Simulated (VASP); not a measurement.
All values below come from PBE GGA, VASP's PBE PAW potentials (set 64) (plane waves; VASP).

The input files of a VASP run:

INCAR:
```
ALGO = Normal
EDIFF = 1E-6
EDIFFG = -0.02
ENCUT = 500
GGA = PE
IBRION = 2
ISIF = 3
ISMEAR = 0
LASPH = .True.
LCHARG = .False.
LMAXMIX = 4
LREAL = .False.
LWAVE = .False.
NELM = 100
NSW = 40
PREC = Accurate
PSTRESS = 100
SIGMA = 0.05
SYSTEM = MoSe2
```

File KPOINTS:
```
Automatic mesh
0
Gamma
8 8 2
0 0 0
```

**POSCAR**
```
MoSe2
1.0
  1.6108967493  -2.7901566264   0.0000000000
  1.6108967493   2.7901566264   0.0000000000
  0.0000000000   0.0000000000  12.1896492790
Mo Se
2 4
Cart
  1.6108967493   0.9300540689   3.0474123197
  1.6108967493  -0.9300540689   9.1422369592
  1.6108967493   0.9300540689  10.8246791663
  1.6108967493  -0.9300540689   4.7298545268
  1.6108967493  -0.9300540689   1.3649701127
  1.6108967493   0.9300540689   7.4597947522
```

POTCAR, in this order: Mo_sv Se (PBE.64 set). Program: vasp_std.

Without a dispersion term in the relaxation, distances and binding between the weakly bound layers, chains or molecules are unreliable, and so is what depends on them.

Question: Predict the energy per atom (σ→0), without the PV term.

Answer: 
```json
{
 "energy per atom (σ→0)": "-6.572 eV/atom"
}
```

OSZICAR:
```
...
DAV:   8    -0.394323659917E+02    0.36683E+00   -0.16930E+00  1535   0.658E+00    0.181E+00
DAV:   9    -0.394387585634E+02   -0.63926E-02   -0.12551E-01  1612   0.176E+00    0.102E+00
DAV:  10    -0.394339800039E+02    0.47786E-02   -0.31444E-02  1526   0.103E+00    0.120E-01
DAV:  11    -0.394341586815E+02   -0.17868E-03   -0.97817E-04  1524   0.169E-01    0.537E-02
DAV:  12    -0.394341371726E+02    0.21509E-04   -0.24063E-04  1560   0.880E-02    0.168E-02
DAV:  13    -0.394341470935E+02   -0.99209E-05   -0.31893E-05  1471   0.310E-02    0.133E-02
DAV:  14    -0.394341470523E+02    0.41255E-07   -0.82911E-06  1388   0.149E-02
   1 F= -.32594922E+02 E0= -.32594922E+02  d E =-.325949E+02
```

The compound is MoSe2 in the 2H layered structure. It was relaxed first under an external pressure of 10 GPa. With PSTRESS set, F and E0 in the last line of OSZICAR include the PV term, so they are enthalpies; the DAV lines give the energy without it.
